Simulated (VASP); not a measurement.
# MgZn3 (Pm-3m) in VASP: single point with PBEsol

Aim: the single point of MgZn3 with PBEsol.

Program: VASP 6.6.1. These are calculated values, not measurements. Logs are shortened: lines on timing, memory, paths and dates and some standing lists are left out, and cuts for length are marked.

### 1 The cell of the first run

The structure is cubic, space group Pm-3m (No. 221). The conventional cell has a = 3.967 Å, b = 3.967 Å, c = 3.967 Å, α = 90.00°, β = 90.00°, γ = 90.00°. Within 3.7 Å of Mg (site symmetry m-3m) lie 12 Zn at 2.81 Å. Zn (site symmetry 4/mmm) has 4 Mg at 2.81 Å and 8 Zn at 2.81 Å within 3.7 Å.

### 2 Single point, PBEsol

File INCAR:

```
SYSTEM = MgZn3
PREC = Accurate
ENCUT = 600
EDIFF = 1E-6
ISMEAR = -1
SIGMA = 0.1
LREAL = .FALSE.
LASPH = .TRUE.
NELM = 120
ALGO = Normal
ISIF = 2
LWAVE = .FALSE.
LCHARG = .TRUE.
GGA = PS
LELF = .TRUE.
LVHAR = .TRUE.
NBANDS = 27
GGA_COMPAT = .FALSE.
```

File KPOINTS:

```
Automatic mesh
0
G
  6 6 6
  0 0 0
```

File POSCAR:

```
MgZn3
1.0
    3.9669003991      0.0000000000      0.0000000000
    0.0000000000      3.9669003991      0.0000000000
    0.0000000000      0.0000000000      3.9669003991
Mg Zn
1 3
Direct
    0.0000000000      0.0000000000      0.0000000000
    0.0000000000      0.5000000000      0.5000000000
    0.5000000000      0.0000000000      0.5000000000
    0.5000000000      0.5000000000      0.0000000000
```

Potentials or basis: VASP PAW PBE potentials, release 64 (Mg, Zn).

Launch:

```bash
$ cat potpaw_PBE.64/Mg/POTCAR potpaw_PBE.64/Zn/POTCAR > POTCAR
$ mpirun -np 1 vasp_std > vasp.out
```

OUTCAR:

```text
SYSTEM = MgZn3
   PREC = Accurate
   ENCUT = 600
   EDIFF = 1E-6
   ISMEAR = -1
   LREAL = .FALSE.
   LASPH = .TRUE.
   NELM = 120
   ISIF = 2
   GGA = PS

 ion  position               nearest neighbor table
   1  0.000  0.000  0.000-   2 2.81   3 2.81   4 2.81   2 2.81   3 2.81   2 2.81   4 2.81   2 2.81
                             3 2.81   4 2.81   3 2.81   4 2.81
   2  0.000  0.500  0.500-   1 2.81   3 2.81   4 2.81   1 2.81   4 2.81   1 2.81   3 2.81   1 2.81
                             3 2.81   4 2.81   4 2.81   3 2.81
   3  0.500  0.000  0.500-   1 2.81   2 2.81   4 2.81   1 2.81   4 2.81   2 2.81   4 2.81   4 2.81
                             1 2.81   2 2.81   1 2.81   2 2.81
   4  0.500  0.500  0.000-   1 2.81   2 2.81   3 2.81   2 2.81   3 2.81   1 2.81   3 2.81   3 2.81
                             1 2.81   2 2.81   2 2.81   1 2.81

  LATTYP: Found a simple cubic cell.
 ALAT       =     3.9669003991

  Lattice vectors:

 A1 = (   3.9669003991,   0.0000000000,   0.0000000000)
 A2 = (   0.0000000000,   3.9669003991,   0.0000000000)
 A3 = (   0.0000000000,   0.0000000000,   3.9669003991)

Analysis of symmetry for initial positions (statically):
=====================================================================
 Subroutine PRICEL returns:
 Original cell was already a primitive cell.

 Routine SETGRP: Setting up the symmetry group for a
 simple cubic supercell.

 Subroutine GETGRP returns: Found 48 space group operations
 (whereof 48 operations were pure point group operations)
 out of a pool of 48 trial point group operations.

The static configuration has the point symmetry O_h .

Analysis of symmetry for dynamics (positions and initial velocities):
=====================================================================
 Subroutine PRICEL returns:
 Original cell was already a primitive cell.

 Routine SETGRP: Setting up the symmetry group for a
 simple cubic supercell.

 Subroutine GETGRP returns: Found 48 space group operations
 (whereof 48 operations were pure point group operations)
 out of a pool of 48 trial point group operations.

The dynamic configuration has the point symmetry O_h .

 Subroutine INISYM returns: Found 48 space group operations
 (whereof 48 operations are pure point group operations),
 and found     1 'primitive' translations

----------------------------------------------------------------------------------------

                                     Primitive cell

  volume of cell :      62.4243

  direct lattice vectors                    reciprocal lattice vectors
     3.966900399  0.000000000  0.000000000     0.252085986  0.000000000  0.000000000
     0.000000000  3.966900399  0.000000000     0.000000000  0.252085986  0.000000000
     0.000000000  0.000000000  3.966900399     0.000000000  0.000000000  0.252085986

  length of vectors
     3.966900399  3.966900399  3.966900399     0.252085986  0.252085986  0.252085986

  position of ions in fractional coordinates (direct lattice)
     0.000000000  0.000000000  0.000000000
     0.000000000  0.500000000  0.500000000
     0.500000000  0.000000000  0.500000000
     0.500000000  0.500000000  0.000000000

  ion indices of the primitive-cell ions
   primitive index   ion index
                 1           1
                 2           2
                 3           3
                 4           4

----------------------------------------------------------------------------------------

 KPOINTS: Automatic mesh

Automatic generation of k-mesh.
 Grid dimensions read from file:
 generate k-points for:    6    6    6

 Generating k-lattice:

  Cartesian coordinates                     Fractional coordinates (reciprocal lattice)
     0.042014331  0.000000000  0.000000000     0.166666667  0.000000000  0.000000000
     0.000000000  0.042014331  0.000000000     0.000000000  0.166666667  0.000000000
     0.000000000  0.000000000  0.042014331     0.000000000  0.000000000  0.166666667

  Length of vectors
     0.042014331  0.042014331  0.042014331

  Shift w.r.t. Gamma in fractional coordinates (k-lattice)
     0.000000000  0.000000000  0.000000000

 Subroutine IBZKPT returns following result:
 ===========================================

 Found     20 irreducible k-points:

 Following reciprocal coordinates:
            Coordinates               Weight
  0.000000  0.000000  0.000000      1.000000
  0.166667  0.000000  0.000000      6.000000
  0.333333  0.000000  0.000000      6.000000
  0.500000  0.000000  0.000000      3.000000
  0.166667  0.166667  0.000000     12.000000
  0.333333  0.166667  0.000000     24.000000
[... 12 lines left out ...]
  0.500000  0.500000  0.333333      6.000000
  0.500000  0.500000  0.500000      1.000000
   k-points           NKPTS =     20   k-points in BZ     NKDIM =     20   number of bands    NBANDS=     27
   number of dos      NEDOS =    301   number of ions     NIONS =      4
   total plane-waves  NPLWV =  32768
   dimension x,y,z NGX =    32 NGY =   32 NGZ =   32
   dimension x,y,z NGXF=    64 NGYF=   64 NGZF=   64
   ions per type =               1   3
   NGX,Y,Z   is equivalent  to a cutoff of  13.41, 13.41, 13.41 a.u.
   NGXF,Y,Z  is equivalent  to a cutoff of  26.82, 26.82, 26.82 a.u.
 SYSTEM =  MgZn3
   PREC   = accura    normal or accurate (medium, high low for compatibility)
   ISTART =      0    job   : 0-new  1-cont  2-samecut
   ICHARG =      2    charge: 1-file 2-atom 10-const
   ISPIN  =      1    spin polarized calculation?
   LNONCOLLINEAR =      F non collinear calculations
   LSORBIT =      F    spin-orbit coupling
   LASPH  =      T    aspherical Exc in radial PAW
   ENCUT  =  600.0 eV  44.10 Ry    6.64 a.u.   7.92  7.92  7.92*2*pi/ulx,y,z
   NELM   =    120;   NELMIN=  2; NELMDL= -5     # of ELM steps
   EDIFF  = 0.1E-05   stopping-criterion for ELM
   LREAL  =      F    real-space projection
   EDIFFG = 0.1E-04   stopping-criterion for IOM
   NSW    =      0    number of steps for IOM
   IBRION =     -1    ionic relax: 0-MD 1-quasi-New 2-CG
   NFREE  =      0    steps in history (QN), initial steepest desc. (CG)
   ISIF   =      2    stress and relaxation
   ISYM   =      2    0-nonsym 1-usesym 2-fastsym
   POTIM  = 0.5000    time-step for ionic-motion
   TEBEG  =    0.0;   TEEND  =   0.0 temperature during run
   PSTRESS=    0.0 pullay stress
   NELECT =      38.0000    total number of electrons
   NUPDOWN=      -1.0000    fix difference up-down
   EMIN   =  10.00;   EMAX   =-10.00  energy-range for DOS
   EFERMI =   0.00;   METHOD = LEGACY
   ISMEAR =    -1;   SIGMA  =   0.10  broadening in eV -4-tet -1-fermi 0-gaus
   EFERMI_NEDOS =   21; number of points for ismear=-14 and -15
   IALGO  =     38    algorithm
   IMIX   =      4    mixing-type and parameters
     AMIX     =   0.40;   BMIX     =  1.00
     AMIX_MAG =   1.60;   BMIX_MAG =  1.00
  volume/ion in A,a.u.               =      15.61       105.32
  Fermi-wavevector in a.u.,A,eV,Ry     =   1.387452  2.621905 26.191541  1.925024
  Thomas-Fermi vector in A             =   2.511672
   LORBIT       =      0    0 simple, 1 ext, 2 COOP (PROOUT), +10 PAW based schemes
   GGA     = PS    functional components
   LHFCALC =     F    Hartree Fock is set to
   AEXX    =    0.0000 exact exchange contribution
   IVDW    =     0    specifies the selected vdW correction
   LEPSILON=     F    determine dielectric tensor
   LRPA    =     F    only Hartree local field effects (RPA)
 non-spin polarized calculation
  energy-cutoff  :      600.00
  volume of cell :       62.42
 maximum number of plane-waves:      2176
 NGX is ok and might be reduce to    32
   NGX = 15   NGY = 15   NGZ = 15

 number of electron      38.0000027 magnetization

 Free energy of the ion-electron system (eV)
  ---------------------------------------------------
  ext. energy  EPLUGINS =         0.00000000
  ---------------------------------------------------
  free energy    TOTEN  =        -6.61605253 eV

  energy without entropy =       -6.55839842  energy(sigma->0) =       -6.58722547

 E-fermi :   3.1337     XC(G=0): -11.1278

 val. band max:        3.0850178874   @ k =   0.5000   0.1667   0.1667
 cond. band min:       3.1651504087   @ k =   0.1667   0.1667   0.0000
 fundamental gap:      0.0801325213
 Fermi energy:         3.1337364360

 k-point     1 :       0.0000    0.0000    0.0000
  band No.  band energies     occupation
      1      -6.5855      2.00000
      2      -4.8795      2.00000
      3      -4.6861      2.00000
      4      -4.6861      2.00000
      5      -4.6861      2.00000
      6      -4.6226      2.00000
[... 19 lines left out ...]
     26      12.2790      0.00000
     27      12.2790      0.00000

 k-point     2 :       0.1667    0.0000    0.0000
  band No.  band energies     occupation
      1      -6.3168      2.00000
      2      -4.8211      2.00000
      3      -4.6646      2.00000
      4      -4.6421      2.00000
      5      -4.6421      2.00000
      6      -4.6116      2.00000
[... 19 lines left out ...]
     26      11.0904      0.00000
     27      12.2061      0.00000

 k-point     3 :       0.3333    0.0000    0.0000
  band No.  band energies     occupation
      1      -5.5626      2.00000
      2      -4.6835      2.00000
      3      -4.6161      2.00000
      4      -4.5666      2.00000
      5      -4.5191      2.00000
      6      -4.5191      2.00000
[... 19 lines left out ...]
     26      11.4724      0.00000
     27      13.0171      0.00000

 k-point     4 :       0.5000    0.0000    0.0000
  band No.  band energies     occupation
      1      -4.9427      2.00000
      2      -4.6069      2.00000
      3      -4.5877      2.00000
      4      -4.4027      2.00000
      5      -4.4027      2.00000
      6      -4.4004      2.00000
[... 19 lines left out ...]
     26      13.9434      0.00000
     27      13.9434      0.00000
[... 396 lines left out ...]
      4      -4.5645      2.00000
      5      -4.3549      2.00000
      6      -4.3289      2.00000
[... 19 lines left out ...]
     26      14.4616      0.00000
     27      14.6451      0.00000

 k-point    19 :       0.5000    0.5000    0.3333
  band No.  band energies     occupation
      1      -4.8097      2.00000
      2      -4.6882      2.00000
      3      -4.6882      2.00000
      4      -4.6755      2.00000
      5      -4.3262      2.00000
      6      -4.3262      2.00000
[... 19 lines left out ...]
     26      15.5810      0.00000
     27      15.7750      0.00000

 k-point    20 :       0.5000    0.5000    0.5000
  band No.  band energies     occupation
      1      -4.8681      2.00000
      2      -4.7324      2.00000
      3      -4.7324      2.00000
      4      -4.7324      2.00000
      5      -4.3246      2.00000
      6      -4.3246      2.00000
[... 19 lines left out ...]
     26      17.9720      0.00000
     27      18.1238      0.00000

------------------------ aborting loop because EDIFF is reached ----------------------------------------

  FORCE on cell =-STRESS in cart. coord.  units (eV):
  Direction    XX          YY          ZZ          XY          YZ          ZX
  --------------------------------------------------------------------------------------
  -------------------------------------------------------------------------------------
  Total        0.0548048      0.0548048      0.0548048      0.0000000     -0.0000000      0.0000000
  in kB        1.4066158      1.4066158      1.4066158      0.0000000     -0.0000000      0.0000000
  external PRESSURE =       1.4066158 kB  Pullay stress =       0.0000000 kB

 VOLUME and BASIS-vectors are now :
 -----------------------------------------------------------------------------
  energy-cutoff  :      600.00
  volume of cell :       62.42
      direct lattice vectors                 reciprocal lattice vectors
     3.966900399  0.000000000  0.000000000     0.252085986  0.000000000  0.000000000
     0.000000000  3.966900399  0.000000000     0.000000000  0.252085986  0.000000000
     0.000000000  0.000000000  3.966900399     0.000000000  0.000000000  0.252085986

 POSITION                                       TOTAL-FORCE (eV/Angst)
 -----------------------------------------------------------------------------------
      0.00000      0.00000      0.00000         0.000000      0.000000      0.000000
      0.00000      1.98345      1.98345         0.000000      0.000000      0.000000
      1.98345      0.00000      1.98345         0.000000      0.000000      0.000000
      1.98345      1.98345      0.00000         0.000000      0.000000      0.000000
 -----------------------------------------------------------------------------------
    total drift:                                0.000000     -0.000000     -0.000000

  FREE ENERGIE OF THE ION-ELECTRON SYSTEM (eV)
  ---------------------------------------------------
  free  energy   TOTEN  =        -6.6160525343 eV

  energy  without entropy=       -6.5583984153  energy(sigma->0) =       -6.58722547
```

Run time: 29 s. Hardware: 1 thread of Intel Xeon 8481C, shared host; peak memory 0.19 GiB.

Results:

```
Free energy            : -6.6161 eV
Pressure               : 0.1 GPa
Band gap on the k mesh : zero (bands 19 and 20 overlap by 3.63 eV)
```

Levels at points of the mesh, in eV from the Fermi level:
```tsv
k point	band 16	band 17	band 18	band 19	band 20	band 21	band 22	band 23
(0.00, 0.00, 0.00)	-6.73	-0.65	-0.65	-0.65	0.99	0.99	3.60	8.18
(0.50, 0.00, 0.00)	-6.73	-6.64	1.74	1.74	2.74	2.74	2.92	2.92
(0.50, 0.50, 0.00)	-5.08	-4.35	-4.35	-3.65	4.14	4.14	5.08	5.46
(0.50, 0.50, 0.50)	-2.65	-2.52	-2.52	-2.52	-1.89	-1.89	-1.89	1.09
```

Caveat: the PAW data sets were made with another functional, which shifts forces and pressure a little.

The gap in the log of VASP goes by the Fermi energy; the results here count the filled bands.